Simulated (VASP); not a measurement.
Level of theory: PBE GGA with D3 dispersion (Becke-Johnson damping), VASP's PBE PAW potentials (set 64) (plane waves; VASP).

VASP ran on this input.

### KPOINTS
```
Automatic
0
gamma
  4 4 1
```

File POSCAR:
```
C on Sc
1
    6.5085480000     0.0000000000     0.0000000000
   -3.2542740000     5.6365680000     0.0000000000
    0.0000000000     0.0000000000    23.1700000000
Sc C
12 14
Direct
  0.1649914944   0.3333075951   0.3505572576
  0.1660629947   0.3322537762   0.5634353161
  0.3320855350   0.1647802094   0.4556543683
  0.1697009997   0.8344406501   0.3452594755
  0.1596698818   0.8159827941   0.5654435045
  0.3368993181   0.6686973403   0.4551049372
  0.6639445263   0.3316976084   0.3472795949
  0.6578645019   0.3462409893   0.5667581495
  0.8303420502   0.1684061762   0.4563321281
  0.6666464256   0.8367466750   0.3466314373
  0.6875345394   0.8360195019   0.5655453000
  0.8348609099   0.6679279299   0.4535534936
  0.4602231420   0.1585187908   0.6612371105
  0.4115859562   0.3481734894   0.6585802665
  0.6019914339   0.5870210158   0.6567891466
  0.5566113100   0.7787327084   0.6632902601
  0.7447023959   0.0145372565   0.6627483796
  0.6973251012   0.2063647201   0.6623579728
  0.8887995986   0.4430349600   0.6582560743
  0.8418978129   0.6355834407   0.6541729928
  0.0330047718   0.8738152595   0.6606351211
  0.9837455178   0.0636335788   0.6590772668
  0.1738831174   0.3018895020   0.6633467300
  0.1274057984   0.4913486627   0.6608450479
  0.3176813405   0.7303998827   0.6605454755
  0.2683185266   0.9193324865   0.6638751931
```

**INCAR**
```
# general
SYSTEM  = C on Sc
PREC    = Normal
ENCUT   = 450
LREAL   = Auto
LASPH   = .True.
SYMPREC = 1E-4

# electronic loop
EDIFF   = 1E-6
NELM    = 100
NELMIN  = 4
ALGO    = Normal
LMAXMIX = 4

# smearing
ISMEAR  = 1
SIGMA   = 0.1

# functional
GGA     = PE
IVDW    = 12

# output
LWAVE   = .False.
LCHARG  = .False.
LORBIT  = 11
LVHAR   = .True.

# other
LDIPOL  = .True.
IDIPOL  = 3
DIPOL   = 0.5 0.5 0.5
```

POTCAR, in this order: Sc_sv C (PBE.64 set). Program: vasp_std. Read from the step before: WAVECAR.

What VASP printed:

OSZICAR:
```
       N       E                     dE             d eps       ncg     rms          rms(c)
DAV:   1    -0.200971015609E+03   -0.20097E+03   -0.44501E-05  3032   0.326E-02    0.141E-02
DAV:   2    -0.200971189495E+03   -0.17389E-03   -0.60069E-04  3264   0.104E-01    0.627E-02
DAV:   3    -0.200971015358E+03    0.17414E-03   -0.47612E-04  2832   0.827E-02    0.196E-02
DAV:   4    -0.200971006196E+03    0.91620E-05   -0.54887E-05  2560   0.277E-02    0.222E-03
DAV:   5    -0.200971006572E+03   -0.37580E-06   -0.45522E-06  2088   0.872E-03
   1 F= -.20667724E+03 E0= -.20667724E+03  d E =-.211116E-04
```

**OUTCAR**
```
------------------------ aborting loop because EDIFF is reached ----------------------------------------
 Edisp (eV)   -5.70624
  FORCE on cell =-STRESS in cart. coord.  units (eV):
  Direction    XX          YY          ZZ          XY          YZ          ZX
  --------------------------------------------------------------------------------------
  Total      11.05731    10.98810    -0.69194    -0.11277     0.11176    -0.09402
  in kB      20.84180    20.71135    -1.30423    -0.21255     0.21065    -0.17721
  external pressure =       13.42 kB  Pullay stress =        0.00 kB
  volume of cell :      850.01
      direct lattice vectors                 reciprocal lattice vectors
     6.508548000  0.000000000  0.000000000     0.153644100  0.088706461  0.000000000
    -3.254274000  5.636568000  0.000000000     0.000000000  0.177412922  0.000000000
     0.000000000  0.000000000 23.170000000     0.000000000  0.000000000  0.043159258
 POSITION                                       TOTAL-FORCE (eV/Angst)
 -----------------------------------------------------------------------------------
     -0.01082      1.87871      8.12241        -0.002813     -0.000910      0.019595
     -0.00042      1.87277     13.05480         0.005195     -0.003381     -0.014189
      1.62515      0.92879     10.55751         0.009557     -0.005141     -0.011605
     -1.61099      4.70338      7.99966        -0.002864      0.001722     -0.025526
     -1.61621      4.59934     13.10133         0.021487     -0.022204     -0.014085
      0.01660      3.76916     10.54478         0.001500      0.000827     -0.012628
      3.24188      1.86964      8.04647        -0.004298     -0.000098      0.041438
      3.15498      1.95161     13.13179         0.013272     -0.021429      0.035117
      4.85628      0.94923     10.57322        -0.001408     -0.004987     -0.002203
      1.61590      4.71638      8.03145        -0.000623      0.006693     -0.002492
      1.75422      4.71228     13.10368         0.002416      0.000285      0.005272
      3.26011      3.76482     10.50883         0.005319     -0.005189     -0.012979
      2.47952      0.89350     15.32086         0.009303     -0.006108     -0.008656
      1.54578      1.96250     15.25930         0.018626      0.006792      0.004184
      2.00776      3.30878     15.21780        -0.019413      0.024855     -0.015806
      1.08852      4.38938     15.36844        -0.001496      0.000888      0.015350
      4.79962      0.08194     15.35588        -0.024104      0.006379     -0.005230
      3.86701      1.16319     15.34683        -0.019622      0.000294     -0.019813
      4.34304      2.49720     15.25179        -0.043537     -0.006777     -0.004654
      3.41117      3.58251     15.15719         0.018000     -0.013715     -0.006834
     -2.62882      4.92532     15.30692        -0.000526     -0.025143      0.017324
      6.19567      0.35867     15.27082        -0.027542      0.005787      0.004163
      0.14930      1.70162     15.36974         0.025635      0.002513      0.003703
     -0.76976      2.76952     15.31178        -0.022317      0.044758      0.002095
     -0.30928      4.11695     15.30484         0.012490      0.008879     -0.004086
     -1.24540      5.18188     15.38199         0.027764      0.004410      0.012543
 -----------------------------------------------------------------------------------
    total drift:                                0.000223      0.010962     -0.006976
  FREE ENERGIE OF THE ION-ELECTRON SYSTEM (eV)
  ---------------------------------------------------
  free  energy   TOTEN  =      -206.6772432561 eV

  energy  without entropy=     -206.6772221445  energy(sigma->0) =     -206.67723622

 total charge

# of ion       s       p       d       tot
------------------------------------------
    1        2.294   6.067   1.046   9.407
    2        2.251   6.127   1.098   9.477
    3        2.281   6.126   1.019   9.426
    4        2.291   6.063   1.042   9.395
    5        2.243   6.122   1.115   9.479
    6        2.282   6.125   1.022   9.429
    7        2.293   6.065   1.042   9.399
    8        2.233   6.122   1.145   9.500
    9        2.281   6.127   1.019   9.427
   10        2.292   6.064   1.042   9.398
   11        2.242   6.121   1.123   9.486
   12        2.280   6.124   1.023   9.427
   13        0.861   1.811   0.000   2.672
   14        0.860   1.805   0.000   2.665
   15        0.858   1.806   0.000   2.664
   16        0.862   1.830   0.000   2.692
   17        0.862   1.817   0.000   2.679
   18        0.860   1.822   0.000   2.682
   19        0.859   1.808   0.000   2.667
   20        0.854   1.800   0.000   2.654
   21        0.863   1.815   0.000   2.678
   22        0.859   1.801   0.000   2.660
   23        0.861   1.842   0.000   2.703
   24        0.864   1.811   0.000   2.674
   25        0.860   1.803   0.000   2.663
   26        0.861   1.833   0.000   2.694
--------------------------------------------------
tot         39.304  98.657  12.735 150.696
```
(Selected blocks of OUTCAR.)

This is a single-point run: its electronic loop converged, the atoms were not moved, and forces of up to 0.05 eV/Å remain.  At this cut-off the stress carries a Pulay error, which pulls relaxed volumes low.

The cell is a graphene sheet on three layers of hcp Sc, with the Sc compressed in plane to fit the graphene.
